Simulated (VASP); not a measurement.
CdC2, 3 atoms in the cell. The cell holds a sheet with vacuum, 3 atoms: a = 2.586 Å, b = 2.586 Å, c = 32.066 Å, α = 90.00°, β = 90.00°, γ = 120.00°. The cell was built by a generator and needn't be a form met in nature. The cell isn't the ideal one: species swapped into a sheet of the MB2-top type.

* Program: VASP 6.6.1
* Task: single point
* Functional: PBE
* Potentials or basis: VASP PAW PBE potentials, release 64 (Cd, C)
* Cutoff: 520 eV
* k mesh: 24 × 24 × 1
* Occupations: gaussian, width 0.1 eV
* Spin: no spin polarisation
* Dipole correction: yes
* Further INCAR settings: ALGO = Fast; EDIFF = 1e-06; NBANDS = 17

Potentials or basis: VASP PAW PBE potentials, release 64 (Cd, C).

Command:

```sh
$ cat potpaw_PBE.64/Cd/POTCAR potpaw_PBE.64/C/POTCAR > POTCAR
$ mpirun -np 1 vasp_std > vasp.out
```

Hardware: 1 thread of Intel(R) Xeon(R) Platinum 8488C (Sapphire Rapids), with other jobs on the host.

Problem. Estimate the wall time of this run.

Solution. Wall time 6.1 min on 1 thread of Intel(R) Xeon(R) Platinum 8488C (Sapphire Rapids), on a shared host, peak memory 0.41 GiB. Counts: scf iterations 23, k points 61.
